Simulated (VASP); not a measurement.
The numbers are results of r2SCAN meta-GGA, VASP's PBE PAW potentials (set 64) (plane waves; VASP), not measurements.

VASP ran on this input.

### KPOINTS_OPT
```
k-points along high-symmetry lines
5
Line-mode
Reciprocal
  0.000000   0.000000   0.000000 ! GAMMA
 -0.500000   0.500000   0.000000 ! Y

 -0.500000   0.500000   0.000000 ! Y
 -0.321721   0.678279   0.000000 ! C_0

  0.321721   0.321721   0.000000 ! SIGMA_0
  0.000000   0.000000   0.000000 ! GAMMA

  0.000000   0.000000   0.000000 ! GAMMA
  0.000000   0.000000   0.500000 ! Z

  0.000000   0.000000   0.500000 ! Z
  0.321721   0.321721   0.500000 ! A_0

 -0.321721   0.678279   0.500000 ! E_0
 -0.500000   0.500000   0.500000 ! T

 -0.500000   0.500000   0.500000 ! T
 -0.500000   0.500000   0.000000 ! Y

  0.000000   0.000000   0.000000 ! GAMMA
  0.000000   0.500000   0.000000 ! S

  0.000000   0.500000   0.000000 ! S
  0.000000   0.500000   0.500000 ! R

  0.000000   0.500000   0.500000 ! R
  0.000000   0.000000   0.500000 ! Z

  0.000000   0.000000   0.500000 ! Z
 -0.500000   0.500000   0.500000 ! T
```

KPOINTS:
```
Automatic mesh
0
Gamma
11 11 11
0 0 0
```

INCAR:
```
ALGO  =  Normal
EDIFF  =  1E-7
ENCUT  =  400
ISIF  =  2
ISMEAR  =  -5
LASPH  =  .TRUE.
LCHARG  =  .FALSE.
LMAXMIX  =  4
LMIXTAU  =  .TRUE.
LORBIT  =  11
LREAL  =  .FALSE.
LWAVE  =  .FALSE.
METAGGA  =  R2SCAN
NEDOS  =  601
NELM  =  100
PREC  =  Accurate
SYSTEM  =  Ba
```

**POSCAR**
```
Ba
3.9126610
  0.5509251255  -0.9541327894   0.0000000000
  0.5509251255   0.9541327894   0.0000000000
  0.0000000000   0.0000000000   0.9999999414
Ba
1
Cart
  0.0000000000   0.0000000000   0.0000000000
```

POTCAR, in this order: Ba_sv (PBE.64 set). Program: vasp_std.

What VASP printed:

### OSZICAR
```
       N       E                     dE             d eps       ncg     rms          rms(c)
DAV:   1     0.251554627174E+02    0.25155E+02   -0.39058E+03  3896   0.769E+02
DAV:   2    -0.268943211368E+02   -0.52050E+02   -0.51532E+02  4653   0.147E+02
DAV:   3    -0.290100208266E+02   -0.21157E+01   -0.21077E+01  4955   0.336E+01
DAV:   4    -0.290674814486E+02   -0.57461E-01   -0.57419E-01  6011   0.478E+00
DAV:   5    -0.290682485915E+02   -0.76714E-03   -0.77203E-03  5408   0.360E-01    0.172E+00
DAV:   6    -0.259856035893E+02    0.30826E+01   -0.10253E+00  5476   0.689E+00    0.142E+00
DAV:   7    -0.257881639045E+02    0.19744E+00   -0.67020E-02  4221   0.357E+00    0.131E+00
DAV:   8    -0.265029645036E+02   -0.71480E+00   -0.20867E-01  3939   0.525E+00    0.687E-01
DAV:   9    -0.260433789700E+02    0.45959E+00   -0.21416E-01  4150   0.378E+00    0.166E-01
DAV:  10    -0.262463556572E+02   -0.20298E+00   -0.21139E-01  4044   0.230E+00    0.280E-01
DAV:  11    -0.262790352168E+02   -0.32680E-01   -0.12259E-02  5705   0.554E-01    0.360E-01
DAV:  12    -0.262729767412E+02    0.60585E-02   -0.16913E-03  4446   0.340E-01    0.326E-01
DAV:  13    -0.262845968569E+02   -0.11620E-01   -0.28136E-02  3916   0.169E+00    0.104E-01
DAV:  14    -0.262840275032E+02    0.56935E-03   -0.37565E-04  4923   0.165E-01    0.114E-01
DAV:  15    -0.262886008976E+02   -0.45734E-02   -0.46754E-03  4240   0.554E-01    0.114E-01
DAV:  16    -0.262876761303E+02    0.92477E-03   -0.14553E-03  4033   0.408E-01    0.893E-02
DAV:  17    -0.262895606078E+02   -0.18845E-02   -0.18375E-03  4684   0.410E-01    0.104E-01
DAV:  18    -0.262885122667E+02    0.10483E-02   -0.56377E-04  4002   0.240E-01    0.813E-02
DAV:  19    -0.262881788793E+02    0.33339E-03   -0.40092E-04  3997   0.243E-01    0.444E-02
DAV:  20    -0.262881545331E+02    0.24346E-04   -0.76121E-05  4109   0.889E-02    0.312E-02
DAV:  21    -0.262881739673E+02   -0.19434E-04   -0.18947E-05  4644   0.350E-02    0.224E-02
DAV:  22    -0.262881646740E+02    0.92932E-05   -0.59831E-05  3946   0.510E-02    0.110E-02
DAV:  23    -0.262881531119E+02    0.11562E-04   -0.10988E-05  4001   0.200E-02    0.691E-03
DAV:  24    -0.262881550739E+02   -0.19620E-05   -0.52062E-06  4118   0.286E-02    0.422E-03
DAV:  25    -0.262881562696E+02   -0.11957E-05   -0.16532E-06  4001   0.148E-02    0.219E-03
DAV:  26    -0.262881584204E+02   -0.21508E-05   -0.79015E-07  4581   0.922E-03    0.102E-03
DAV:  27    -0.262881588953E+02   -0.47488E-06   -0.75732E-08  4397   0.255E-03    0.611E-04
DAV:  28    -0.262881598671E+02   -0.97183E-06   -0.56974E-08  2313   0.215E-03    0.211E-04
DAV:  29    -0.262881597726E+02    0.94545E-07   -0.14068E-08  2061   0.136E-03
   1 F= -.26288160E+02 E0= -.26288160E+02  d E =0.000000E+00
       N       E                     dE             ncg
```

File OUTCAR:
```
------------------------ aborting loop because EDIFF is reached ----------------------------------------
  FORCE on cell =-STRESS in cart. coord.  units (eV):
  Direction    XX          YY          ZZ          XY          YZ          ZX
  --------------------------------------------------------------------------------------
  Total        0.0070791      0.0070022      0.0043694      0.0000000      0.0000000      0.0000000
  in kB        0.1801108      0.1781550      0.1111682      0.0000000      0.0000000      0.0000000
  external PRESSURE =       0.1564780 kB  Pullay stress =       0.0000000 kB
  volume of cell :       62.97
      direct lattice vectors                 reciprocal lattice vectors
     2.155583252 -3.733198154  0.000000000     0.231955782 -0.133933421  0.000000000
     2.155583252  3.733198154  0.000000000     0.231955782  0.133933421  0.000000000
     0.000000000  0.000000000  3.912660771     0.000000000  0.000000000  0.255580552
 POSITION                                       TOTAL-FORCE (eV/Angst)
 -----------------------------------------------------------------------------------
      0.00000      0.00000      0.00000         0.000000      0.000000      0.000000
 -----------------------------------------------------------------------------------
    total drift:                                0.000000      0.000000     -0.000000
  FREE ENERGIE OF THE ION-ELECTRON SYSTEM (eV)
  ---------------------------------------------------
  free  energy   TOTEN  =       -26.2881597726 eV

  energy  without entropy=      -26.2881597726  energy(sigma->0) =      -26.28815977

 total charge

# of ion       s       p       d       tot
------------------------------------------
    1        2.062   5.566   0.283   7.911
```
(Selected blocks of OUTCAR.)

For a metal the tetrahedron method with Blöchl corrections gives inexact stress and forces.

The structure comes from a measured Ba entry (Cmmm) of the Crystallography Open Database, whose conditions weren't checked. It was relaxed first, which changed the volume by -23 %. The relaxed cell has space group P6/mmm: it is simple hexagonal with one atom, a hypothetical form and not barium's stable phase, which is bcc. The band path was set for the cell before relaxation, so its points C_0, SIGMA_0, A_0 and E_0 lie slightly off the relaxed cell's zone corners (SIGMA_0 would be at 1/3, 1/3, 0).
